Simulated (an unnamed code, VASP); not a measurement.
One calculation of MnGe3O8 (a cell with a defect), two programs

Contents of INCAR:

```
PREC = Accurate
ENCUT = 520
EDIFF = 1E-6
ISMEAR = 0
SIGMA = 0.02
LREAL = F
LASPH = T
NELM = 150
ALGO = Fast
ISIF = 2
LWAVE = F
LCHARG = T
ISPIN = 2
MAGMOM = 0 0 0 4.5 0 0 0 0 0 0 0 0
LORBIT = 11
LMAXMIX = 4
LDAU = T
LDAUTYPE = 2
LDAUL = -1 2 -1
LDAUU = 0 3.9 0
LDAUJ = 0 0 0
LDAUPRINT = 1
GGA = PE
LELF = T
LVHAR = T
NBANDS = 68
```

Contents of KPOINTS:

```
regular mesh
0
Gamma
  3 3 2
```

The input POSCAR:

```
MnGe3O8
1.0
    4.3966000000      0.0000000000      0.0000000000
    0.0000000000      4.3966000000      0.0000000000
    0.0000000000      0.0000000000      5.7252000000
Ge Mn O
3 1 8
Direct
    0.0000000000      0.0000000000      0.0000000000
    0.0000000000      0.0000000000      0.5000000000
    0.5000000000      0.5000000000      0.2500000000
    0.5000000000      0.5000000000      0.7500000000
    0.3063000000      0.3063000000      0.0000000000
    0.3063000000      0.3063000000      0.5000000000
    0.1937000000      0.8063000000      0.2500000000
    0.1937000000      0.8063000000      0.7500000000
    0.6937000000      0.6937000000      0.0000000000
    0.6937000000      0.6937000000      0.5000000000
    0.8063000000      0.1937000000      0.2500000000
    0.8063000000      0.1937000000      0.7500000000
```

Input for the unnamed code:

```yaml
crystal:
  lattice:
    - [4.3966, 0.0, 0.0]
    - [0.0, 4.3966, 0.0]
    - [0.0, 0.0, 5.7252]
  atoms:
    - { symbol: Ge, position: [0.0, 0.0, 0.0] }
    - { symbol: Ge, position: [0.0, 0.0, 0.5] }
    - { symbol: Ge, position: [0.5, 0.5, 0.25] }
    - { symbol: Mn, position: [0.5, 0.5, 0.75], spin: 4.5 }
    - { symbol: O, position: [0.3063, 0.3063, 0.0] }
    - { symbol: O, position: [0.3063, 0.3063, 0.5] }
    - { symbol: O, position: [0.1937, 0.8063, 0.25] }
    - { symbol: O, position: [0.1937, 0.8063, 0.75] }
    - { symbol: O, position: [0.6937, 0.6937, 0.0] }
    - { symbol: O, position: [0.6937, 0.6937, 0.5] }
    - { symbol: O, position: [0.8063, 0.1937, 0.25] }
    - { symbol: O, position: [0.8063, 0.1937, 0.75] }
magnetization:
  spin_polarized: true
hamiltonian:
  xc: pbe
  pseudopotentials: { kind: paw }
  hubbard: { sites: [{ species: Mn, l: d, u_eff: 3.9 }] }
basis:
  ecutwfc: 420
kpoints:
  mp_grid: { grid: [3, 3, 2] }
scf:
  occupations: { method: gaussian, width: 0.02 }
  lower_state_search: "off"
output:
  forces: true
  stress: true
  write_density: true
  write_potential: true
  elf: true
  volumetric_format: npy
```

Alike in both runs: task single point; functional PBE; k mesh 3 × 3 × 2; occupations gaussian, width 0.02 eV; collinear spin; Hubbard terms Mn d U = 3.9 eV.

|  | VASP | unnamed code |
| --- | --- | --- |
| version | VASP 6.6.1 | unnamed code |
| potentials or method | VASP PAW PBE potentials, release 64 (Ge_d, Mn_pv, O) | PAW, plane waves, scalar-relativistic |
| plane-wave cutoff (eV) | 520 | 420 |
| valence electrons in the cell | 103 | 105 |

|  | VASP | unnamed code | unnamed code less VASP |
| --- | --- | --- | --- |
| gap on the k mesh at the Fermi level (eV) | 1.05 | 1.02 | -0.025 |
| pressure (GPa) | 13.8 | 13.3 | -0.49 |
| largest component of the traceless stress (GPa) | 3.26 | 3.13 | -0.128 |
| rms of the force components (eV/Å) | 0.128 | 0.113 | -0.0154 |
| net moment per atom (μB) | 0.25 | 0.25 | 0.000 |
| size of the moment on the site where the two differ most (μB) | 2.96 | 2.58 | -0.376 |

Site moments also hang on the region over which each program counts them. The programs project onto different local orbitals, so the same U acts differently. Atom by atom the forces differ by 0.021 eV/Å (rms over components). The two sets of potentials don't hold the same shells in valence.

Caveats: the k mesh is coarse (spacing up to 0.55 Å⁻¹), so the values aren't converged. The state reached can hang on the start; a lower one may exist.

Time and hardware:

- unnamed code: 6.7 s of wall time on 4 threads of an Arm Neoverse V1, started by `dft run input.yaml --threads 4 --pin off --max-ram 9216MiB --backend cpu --events-out ev --progress --plain --runs-dir out`.

Each time is that of a single run on a shared host, so it is rough. A run may also have computed things that aren't shown. The unnamed code was a development build.
